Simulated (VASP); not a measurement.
# MnRuN2 (R-3m) in VASP: relaxation of cell and atoms with PBE

Aim: the relaxation of cell and atoms of MnRuN2 with PBE.

Everything below comes from runs of VASP 6.6.1. Logs are shortened: lines on timing, memory, paths and dates and some standing lists are left out, and cuts for length are marked.

## (1) The crystal as given

Symmetry: R-3m, No. 166, trigonal system. The conventional cell has a = 3.041 Å, b = 3.041 Å, c = 16.509 Å, α = 90.00°, β = 90.00°, γ = 120.00°. Mn (site symmetry -3m) has 6 N at 2.08 Å as nearest neighbours. Ru (site symmetry -3m) has 6 N at 2.40 Å as nearest neighbours. N (site symmetry 3m) has 3 Mn at 2.08 Å as nearest neighbours.

The cell was built by a generator and needn't be a form met in nature.

## (2) Relaxation of cell and atoms, PBE, collinear spin, ferromagnetic start

INCAR

```
SYSTEM = MnRuN2
PREC = Normal
ENCUT = 520
EDIFF = 1E-4
ISMEAR = 0
SIGMA = 0.15
LREAL = .FALSE.
LASPH = .TRUE.
NELM = 60
ALGO = Fast
ISIF = 3
LWAVE = .FALSE.
LCHARG = .FALSE.
ISPIN = 2
MAGMOM = 4 1 0 0
LORBIT = 11
LMAXMIX = 4
GGA = PE
IBRION = 2
NSW = 24
EDIFFG = -0.08
```

KPOINTS

```
regular mesh
0
G
  6 6 6
  0 0 0
```

POSCAR

```
MnRuN2
1.0
    1.5202547300      0.8777194800      5.5030595100
   -1.5202547300      0.8777194800      5.5030595100
    0.0000000000     -1.7554389600      5.5030595100
Mn Ru N
1 1 2
Direct
    0.5000000000      0.5000000000      0.5000000000
    0.0000000000      0.0000000000      0.0000000000
    0.2345000100      0.2345000100      0.2345000100
    0.7654999900      0.7654999900      0.7654999900
```

Potentials or basis: VASP PAW PBE potentials, release 64 (Mn_pv, Ru_pv, N).

Started as:

```bash
$ cat potpaw_PBE.64/Mn_pv/POTCAR potpaw_PBE.64/Ru_pv/POTCAR potpaw_PBE.64/N/POTCAR > POTCAR
$ mpirun -np 1 vasp_std > vasp.out
```

OUTCAR:

```text
SYSTEM = MnRuN2
   PREC = Normal
   ENCUT = 520
   EDIFF = 1E-4
   ISMEAR = 0
   LREAL = .FALSE.
   LASPH = .TRUE.
   NELM = 60
   ISIF = 3
   ISPIN = 2
   LORBIT = 11
   GGA = PE
   IBRION = 2
   NSW = 24
   EDIFFG = -0.08

 ion  position               nearest neighbor table
   1  0.500  0.500  0.500-   3 2.08   3 2.08   4 2.08   4 2.08   3 2.08   4 2.08   2 3.26   2 3.26
                             2 3.26   2 3.26   2 3.26   2 3.26
   2  0.000  0.000  0.000-   4 2.40   4 2.40   3 2.40   3 2.40   4 2.40   3 2.40   1 3.26   1 3.26
                             1 3.26   1 3.26   1 3.26   1 3.26
   3  0.235  0.235  0.235-   1 2.08   1 2.08   1 2.08   2 2.40   2 2.40   2 2.40
   4  0.765  0.765  0.765-   1 2.08   1 2.08   1 2.08   2 2.40   2 2.40   2 2.40

  LATTYP: Found a trigonal (rhomboedric) cell.
 ALAT       =     5.7762643551
 COS(alpha) =     0.8614620993

  Lattice vectors:

 A1 = (   1.5202547300,   0.8777194800,   5.5030595100)
 A2 = (  -1.5202547300,   0.8777194800,   5.5030595100)
 A3 = (   0.0000000000,  -1.7554389600,   5.5030595100)

Analysis of symmetry for initial positions (statically):
=====================================================================
 Subroutine PRICEL returns:
 Original cell was already a primitive cell.

 Routine SETGRP: Setting up the symmetry group for a
 trigonal (rhombohedral) supercell.

 Subroutine GETGRP returns: Found 12 space group operations
 (whereof 12 operations were pure point group operations)
 out of a pool of 12 trial point group operations.

The static configuration has the point symmetry D_3d.

Analysis of symmetry for dynamics (positions and initial velocities):
=====================================================================
 Subroutine PRICEL returns:
 Original cell was already a primitive cell.

 Routine SETGRP: Setting up the symmetry group for a
 trigonal (rhombohedral) supercell.

 Subroutine GETGRP returns: Found 12 space group operations
 (whereof 12 operations were pure point group operations)
 out of a pool of 12 trial point group operations.

The dynamic configuration has the point symmetry D_3d.

Analysis of structural, dynamic, and magnetic symmetry:
=====================================================================
 Subroutine PRICEL returns:
 Original cell was already a primitive cell.

 Routine SETGRP: Setting up the symmetry group for a
 trigonal (rhombohedral) supercell.

 Subroutine GETGRP returns: Found 12 space group operations
 (whereof 12 operations were pure point group operations)
 out of a pool of 12 trial point group operations.

The overall configuration has the point symmetry D_3d.

 Subroutine INISYM returns: Found 12 space group operations
 (whereof 12 operations are pure point group operations),
 and found     1 'primitive' translations

----------------------------------------------------------------------------------------

                                     Primitive cell

  volume of cell :      44.0583

  direct lattice vectors                    reciprocal lattice vectors
     1.520254730  0.877719480  5.503059510     0.328892251  0.189886029  0.060572366
    -1.520254730  0.877719480  5.503059510    -0.328892251  0.189886029  0.060572366
     0.000000000 -1.755438960  5.503059510     0.000000000 -0.379772058  0.060572366

  length of vectors
     5.776264355  5.776264355  5.776264356     0.384572267  0.384572267  0.384572266

  position of ions in fractional coordinates (direct lattice)
     0.500000000  0.500000000  0.500000000
     0.000000000  0.000000000  0.000000000
     0.234500010  0.234500010  0.234500010
     0.765499990  0.765499990  0.765499990

  ion indices of the primitive-cell ions
   primitive index   ion index
                 1           1
                 2           2
                 3           3
                 4           4

----------------------------------------------------------------------------------------

 KPOINTS: regular mesh

Automatic generation of k-mesh.
 Grid dimensions read from file:
 generate k-points for:    6    6    6

 Generating k-lattice:

  Cartesian coordinates                     Fractional coordinates (reciprocal lattice)
     0.054815375  0.031647672  0.010095394     0.166666667  0.000000000  0.000000000
    -0.054815375  0.031647672  0.010095394     0.000000000  0.166666667  0.000000000
     0.000000000 -0.063295343  0.010095394     0.000000000  0.000000000  0.166666667

  Length of vectors
     0.064095378  0.064095378  0.064095378

  Shift w.r.t. Gamma in fractional coordinates (k-lattice)
     0.000000000  0.000000000  0.000000000

 Subroutine IBZKPT returns following result:
 ===========================================

 Found     32 irreducible k-points:

 Following reciprocal coordinates:
            Coordinates               Weight
  0.000000  0.000000  0.000000      1.000000
  0.166667  0.000000 -0.000000      6.000000
  0.333333 -0.000000 -0.000000      6.000000
  0.500000  0.000000 -0.000000      3.000000
  0.166667  0.166667 -0.000000      6.000000
  0.333333  0.166667 -0.000000     12.000000
[... 16 lines left out ...]
  0.500000  0.500000  0.166667      6.000000
 -0.333333  0.500000  0.166667     12.000000
 [... further k-points ...]
   k-points           NKPTS =     32   k-points in BZ     NKDIM =     32   number of bands    NBANDS=     25
   number of dos      NEDOS =    301   number of ions     NIONS =      4
   total plane-waves  NPLWV =  32768
   dimension x,y,z NGX =    32 NGY =   32 NGZ =   32
   dimension x,y,z NGXF=    64 NGYF=   64 NGZF=   64
   ions per type =               1   1   2
   NGX,Y,Z   is equivalent  to a cutoff of   9.21,  9.21,  9.21 a.u.
   NGXF,Y,Z  is equivalent  to a cutoff of  18.42, 18.42, 18.42 a.u.
 SYSTEM =  MnRuN2
   PREC   = normal    normal or accurate (medium, high low for compatibility)
   ISTART =      0    job   : 0-new  1-cont  2-samecut
   ICHARG =      2    charge: 1-file 2-atom 10-const
   ISPIN  =      2    spin polarized calculation?
   LNONCOLLINEAR =      F non collinear calculations
   LSORBIT =      F    spin-orbit coupling
   LASPH  =      T    aspherical Exc in radial PAW
   ENCUT  =  520.0 eV  38.22 Ry    6.18 a.u.  10.74 10.74 10.74*2*pi/ulx,y,z
   NELM   =     60;   NELMIN=  2; NELMDL= -5     # of ELM steps
   EDIFF  = 0.1E-03   stopping-criterion for ELM
   LREAL  =      F    real-space projection
   EDIFFG = -.8E-01   stopping-criterion for IOM
   NSW    =     24    number of steps for IOM
   IBRION =      2    ionic relax: 0-MD 1-quasi-New 2-CG
   NFREE  =      1    steps in history (QN), initial steepest desc. (CG)
   ISIF   =      3    stress and relaxation
   ISYM   =      2    0-nonsym 1-usesym 2-fastsym
   POTIM  = 0.5000    time-step for ionic-motion
   TEBEG  =    0.0;   TEEND  =   0.0 temperature during run
   PSTRESS=    0.0 pullay stress
   NELECT =      37.0000    total number of electrons
   NUPDOWN=      -1.0000    fix difference up-down
   EMIN   =  10.00;   EMAX   =-10.00  energy-range for DOS
   EFERMI =   0.00;   METHOD = LEGACY
   ISMEAR =     0;   SIGMA  =   0.15  broadening in eV -4-tet -1-fermi 0-gaus
   EFERMI_NEDOS =   21; number of points for ismear=-14 and -15
   IALGO  =     68    algorithm
   IMIX   =      4    mixing-type and parameters
     AMIX     =   0.40;   BMIX     =  1.00
     AMIX_MAG =   1.60;   BMIX_MAG =  1.00
  volume/ion in A,a.u.               =      11.01        74.33
  Fermi-wavevector in a.u.,A,eV,Ry     =   1.544541  2.918760 32.458169  2.385608
  Thomas-Fermi vector in A             =   2.650048
   LORBIT       =     11    0 simple, 1 ext, 2 COOP (PROOUT), +10 PAW based schemes
   GGA     = PE    functional components
   LHFCALC =     F    Hartree Fock is set to
   AEXX    =    0.0000 exact exchange contribution
   IVDW    =     0    specifies the selected vdW correction
   LEPSILON=     F    determine dielectric tensor
   LRPA    =     F    only Hartree local field effects (RPA)
 conjugate gradient relaxation of ions
 spin polarized calculation
 RMM-DIIS sequential band-by-band and
 Gauss-broadening in eV      SIGMA  =   0.15
  energy-cutoff  :      520.00
  volume of cell :       44.06
 maximum number of plane-waves:      1202
   NGX = 21   NGY = 21   NGZ = 21

--------------------------------------- Ionic step        1  -------------------------------------------

 number of electron      37.0000022 magnetization       3.9868167

 Free energy of the ion-electron system (eV)
  ---------------------------------------------------
  ext. energy  EPLUGINS =         0.00000000
  ---------------------------------------------------
  free energy    TOTEN  =       -32.71353205 eV

  energy without entropy =      -32.67595266  energy(sigma->0) =      -32.69474236

 E-fermi :   8.4288     XC(G=0): -12.6235

 val. band max:        8.4216175120   @ k =   0.3333   0.3333   0.1667
 cond. band min:       8.4451260424   @ k =  -0.3333   0.3333   0.3333
 fundamental gap:      0.0235085304
 Fermi energy:         8.4288099973

 spin component 1

 k-point     1 :       0.0000    0.0000    0.0000
  band No.  band energies     occupation
      1     -42.1337      1.00000
      2     -42.0718      1.00000
      3     -42.0718      1.00000
      4     -35.0256      1.00000
      5     -34.6598      1.00000
      6     -34.6598      1.00000
[... 1450 lines left out ...]
  FREE ENERGIE OF THE ION-ELECTRON SYSTEM (eV)
  ---------------------------------------------------
  free  energy   TOTEN  =       -32.6983698124 eV

  energy  without entropy=      -32.6272884923  energy(sigma->0) =      -32.66282915

[... ionic steps 4 to 15 ...]

--------------------------------------- Ionic step       16  -------------------------------------------

 number of electron      37.0000040 magnetization       0.0156324

------------------------ aborting loop because EDIFF is reached ----------------------------------------
[... 71 lines left out ...]
--------------------------------------- Ionic step       18  -------------------------------------------

 number of electron      37.0000035 magnetization       0.0098844

 Free energy of the ion-electron system (eV)
  ---------------------------------------------------
  ext. energy  EPLUGINS =         0.00000000
  ---------------------------------------------------
  free energy    TOTEN  =       -33.17197166 eV

  energy without entropy =      -33.12306253  energy(sigma->0) =      -33.14751710

 E-fermi :  11.5818     XC(G=0): -13.9490

 val. band max:       11.5751208178   @ k =  -0.1667   0.3333   0.1667
 cond. band min:      11.5925730561   @ k =   0.5000   0.1667  -0.0000
 fundamental gap:      0.0174522383
 Fermi energy:        11.5818097279

 spin component 1

 k-point     1 :       0.0000    0.0000    0.0000
  band No.  band energies     occupation
      1     -36.9241      1.00000
      2     -36.8421      1.00000
      3     -36.8421      1.00000
      4     -32.1992      1.00000
      5     -31.7041      1.00000
      6     -31.7041      1.00000
[... 1370 lines left out ...]
  FREE ENERGIE OF THE ION-ELECTRON SYSTEM (eV)
  ---------------------------------------------------
  free  energy   TOTEN  =       -33.1719716607 eV

  energy  without entropy=      -33.1230625332  energy(sigma->0) =      -33.14751710

 reached required accuracy - stopping structural energy minimisation

 total charge

# of ion       s       p       d       tot
------------------------------------------
    1        0.301   6.355   5.214  11.870
    2        0.302   6.291   6.029  12.622
    3        1.242   2.423   0.000   3.665
    4        1.242   2.423   0.000   3.665
--------------------------------------------------
tot          3.087  17.492  11.243  31.822

 magnetization (x)

# of ion       s       p       d       tot
------------------------------------------
    1        0.000   0.000   0.003   0.003
    2        0.000   0.000   0.003   0.003
    3        0.000   0.000   0.000   0.001
    4        0.000   0.000   0.000   0.001
--------------------------------------------------
tot          0.000   0.001   0.006   0.007
```

Wall time 13 min (1 thread of Intel Xeon Platinum 8259CL at 2.50GHz (Skylake/Cascade Lake), shared host); peak memory 0.27 GiB.

Results:

```yaml
Free_energy: -33.1720 eV
Relaxed_volume: 8.87 Å³/atom
Relaxed_cell: a = 5.663 Å, b = 5.663 Å, c = 5.663 Å, α = 28.05°, β = 28.05°, γ = 28.05°
Space_group_after_relaxing_to_0.05_Å: R-3m (No. 166)
Energy_gained_by_relaxing: 114.6 meV/atom
Ionic_steps: 18
Pressure_after_relaxing: 0.0 GPa
Largest_force_after_relaxing: 0.079 eV/Å
Band_gap_on_the_k_mesh: none (metal or under the smearing width)
Net_moment: 0.01 μB per cell
Valence_electrons_inside_the_program's_atomic_spheres: Mn 11.87; Ru 12.62; N 3.67
```

Forces on the atoms (eV/Å):
```
Mn   0.000  0.000  0.000
Ru   0.000  0.000  0.000
N    0.000  0.000 -0.079
N    0.000  0.000  0.079
```

The path:
```csv
step,energy change (eV),largest force (eV/Å),pressure (GPa),volume (Å³)
1,0.0000,1.1834,-28.14,44.06
2,0.0972,1.5173,37.17,32.83
3,0.0152,1.2906,-17.06,38.77
4,-0.1805,1.4501,-2.88,36.36
5,-0.1876,1.4841,3.11,35.67
6,-0.3284,0.2877,4.53,35.34
7,-0.3349,0.0351,5.40,35.26
8,-0.3624,0.1497,-8.19,36.71
9,-0.3729,0.1083,-5.14,36.28
10,-0.4197,0.1599,-4.49,36.28
11,-0.4225,0.1597,-5.19,36.27
12,-0.4277,0.1505,-4.87,36.27
13,-0.4370,0.0967,-6.28,36.25
14,-0.4337,0.1171,-7.71,36.20
15,-0.4407,0.1000,-6.52,36.24
16,-0.4518,0.0678,3.65,34.95
17,-0.4593,0.0802,0.52,35.43
18,-0.4584,0.0793,0.05,35.47
```

Final structure:
```xyz
4
Lattice="1.3725 0.7924 5.4363 -1.3725 0.7924 5.4363 0.0000 -1.5848 5.4363" Properties=species:S:1:pos:R:3 pbc="T T T"
Mn    0.0000    0.0000    8.1545
Ru    0.0000    0.0000    0.0000
N     0.0000    0.0000    3.9815
N     0.0000    0.0000   12.3275
```

Caveat: the k mesh is coarse (spacing up to 0.40 Å⁻¹), so the values aren't converged; the starting moments collapsed, and a magnetic state may lie lower; the volume moved by over 15 % at a fixed basis, so the end points are rough; the relaxation stopped at a loose force limit of 0.08 eV/Å, so its end isn't a converged minimum. With open d or f shells a metallic result of PBE can be an artefact of self-interaction; +U or a hybrid may open a gap.
